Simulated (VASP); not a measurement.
Output of a VASP run:

**OSZICAR**
```
       N       E                     dE             d eps       ncg     rms          rms(c)
DAV:   1     0.417035751561E+02    0.41704E+02   -0.58331E+03   320   0.119E+03
DAV:   2    -0.575807583149E+01   -0.47462E+02   -0.44845E+02   384   0.196E+02
DAV:   3    -0.120972969625E+02   -0.63392E+01   -0.63244E+01   586   0.581E+01
DAV:   4    -0.122933631807E+02   -0.19607E+00   -0.19589E+00   456   0.132E+01
DAV:   5    -0.123003302633E+02   -0.69671E-02   -0.69667E-02   504   0.201E+00    0.385E+00
DAV:   6    -0.119992344181E+02    0.30110E+00   -0.67300E-01   342   0.370E+00    0.294E+00
DAV:   7    -0.119846252511E+02    0.14609E-01   -0.19184E-01   456   0.219E+00    0.177E+00
DAV:   8    -0.119958158484E+02   -0.11191E-01   -0.33706E-02   422   0.127E+00    0.544E-01
DAV:   9    -0.119951654463E+02    0.65040E-03   -0.23911E-03   440   0.284E-01    0.212E-01
DAV:  10    -0.119957902625E+02   -0.62482E-03   -0.13954E-03   356   0.234E-01    0.120E-01
DAV:  11    -0.119957870766E+02    0.31859E-05   -0.63011E-05   464   0.638E-02    0.323E-02
DAV:  12    -0.119957941353E+02   -0.70587E-05   -0.10760E-05   360   0.245E-02    0.301E-03
DAV:  13    -0.119957938479E+02    0.28741E-06   -0.11724E-06   412   0.825E-03
   1 F= -.11995794E+02 E0= -.11995794E+02  d E =-.378758E-15
```

File OUTCAR:
```
------------------------ aborting loop because EDIFF is reached ----------------------------------------
  FORCE on cell =-STRESS in cart. coord.  units (eV):
  Direction    XX          YY          ZZ          XY          YZ          ZX
  --------------------------------------------------------------------------------------
  Total       -0.0493896     -0.0493896     -0.0493896      0.0000000     -0.0000000      0.0000000
  in kB       -1.7004828     -1.7004828     -1.7004828      0.0000000     -0.0000000      0.0000000
  external PRESSURE =      -1.7004828 kB  Pullay stress =       0.0000000 kB
  volume of cell :       46.53
      direct lattice vectors                 reciprocal lattice vectors
     0.000000000  2.854836600  2.854836600    -0.175141372  0.175141372  0.175141372
     2.854836600  0.000000000  2.854836600     0.175141372 -0.175141372  0.175141372
     2.854836600  2.854836600  0.000000000     0.175141372  0.175141372 -0.175141372
 POSITION                                       TOTAL-FORCE (eV/Angst)
 -----------------------------------------------------------------------------------
      1.42742      1.42742      1.42742         0.000000      0.000000      0.000000
      4.28225      4.28225      4.28225        -0.000000     -0.000000     -0.000000
      0.00000      0.00000      0.00000         0.000000      0.000000      0.000000
 -----------------------------------------------------------------------------------
    total drift:                                0.000000     -0.000000      0.000000
  FREE ENERGIE OF THE ION-ELECTRON SYSTEM (eV)
  ---------------------------------------------------
  free  energy   TOTEN  =       -11.9957938479 eV

  energy  without entropy=      -11.9957938479  energy(sigma->0) =      -11.99579385
```
(Selected blocks of OUTCAR.)

File POSCAR:
```
Li2S
1
   -0.0000000000     2.8548365998     2.8548365998
    2.8548365998     0.0000000000     2.8548365998
    2.8548365998     2.8548365998    -0.0000000000
Li S
2 1
Direct
  0.2500000000   0.2500000000   0.2500000000
  0.7500000000   0.7500000000   0.7500000000
  0.0000000000   0.0000000000   1.0000000000
```

Q: Write an INCAR and KPOINTS that could have produced this output.

A: Several could match; the one computed here: the input of the run itself, PBE GGA, plane waves, VASP's PBE PAW potentials (set 64).

**KPOINTS**
```
Automatic mesh
0
gamma
 6 6 6
0 0 0
```

### INCAR
```
SYSTEM = Li2S
PREC = Accurate; ENCUT = 520; LREAL = .FALSE.
LASPH = .TRUE.
EDIFF = 1E-6; NELM = 100; ALGO = Normal
ISMEAR = 0; SIGMA = 0.05
GGA = PE
LWAVE = .FALSE.; LCHARG = .TRUE.
```

POTCAR, in this order: Li_sv S (PBE.64 set). Program: vasp_std.

The compound is Li2S in the antifluorite structure. It was relaxed first.
